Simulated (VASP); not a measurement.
An input for the unnamed code (written as the equivalent of a VASP run, and not itself run):

Unnamed-code input:
```yaml
crystal:
  lattice:
    - [4.1148600, 0.0000000, 0.0000000]
    - [0.0000000, 4.1148600, 0.0000000]
    - [0.0000000, 0.0000000, 4.1148600]
  atoms:
    - { symbol: Sr, position: [0.5000000, 0.5000000, 0.5000000] }
    - { symbol: Sn, position: [0.0000000, 0.0000000, 0.0000000] }
    - { symbol: O, position: [0.5000000, 0.0000000, 0.0000000] }
    - { symbol: O, position: [0.0000000, 0.5000000, 0.0000000] }
    - { symbol: O, position: [0.0000000, 0.0000000, 0.5000000] }
kpoints:
  mp_grid: { grid: [4, 4, 4] }
hamiltonian:
  xc: lda
  pseudopotentials: { kind: paw }
scf:
  occupations: { method: fermi_dirac, width: 0.02 }
  max_iter: 100
output: { forces: true, stress: true, eigenvalues: true }
```

### Question
Write the VASP files for the same calculation (LDA).

### Answer
One answer among several that fit: 
**POSCAR**
```
SrSnO3
1
    4.1148600000     0.0000000000     0.0000000000
    0.0000000000     4.1148600000     0.0000000000
    0.0000000000     0.0000000000     4.1148600000
Sr Sn O
1 1 3
Direct
  0.5000000000   0.5000000000   0.5000000000
  0.0000000000   0.0000000000   0.0000000000
  0.5000000000   0.0000000000   0.0000000000
  0.0000000000   0.5000000000   0.0000000000
  0.0000000000   0.0000000000   0.5000000000
```

### INCAR
```
# general
SYSTEM  = SrSnO3
PREC    = Accurate
ENCUT   = 400
LREAL   = .FALSE.
LASPH   = .TRUE.

# electronic loop
EDIFF   = 1E-6
NELM    = 100
ALGO    = Normal
LMAXMIX = 4

# smearing
ISMEAR  = -1
SIGMA   = 0.02

# ions
ISIF    = 2

# output
LWAVE   = .FALSE.
LCHARG  = .FALSE.
```

**KPOINTS**
```
Automatic mesh
0
Gamma
4 4 4
0 0 0
```

POTCAR, in this order: Sr_sv Sn_d O (LDA.64 set). Program: vasp_std.

The two are equivalent in intent, not identical: each code has its own PAW files, so the cut-off isn't converted (ENCUT is set for VASP's; basis.ecutwfc is left out, and the unnamed code then takes the one that its files recommend); the unnamed code stops its SCF on the density residual and VASP on the energy change (EDIFF); the unnamed code's lda is the Perdew-Wang form, while the LDA potentials of VASP carry Perdew-Zunger's.

The structure comes from a computed database's SrSnO3 entry (Pm-3m); how it stands against other phases isn't given here. The cell was not relaxed at this level. The run is one of a series of settings (KPOINTS 4×4×4 Γ-centred mesh against the base run), some of them coarse on purpose.
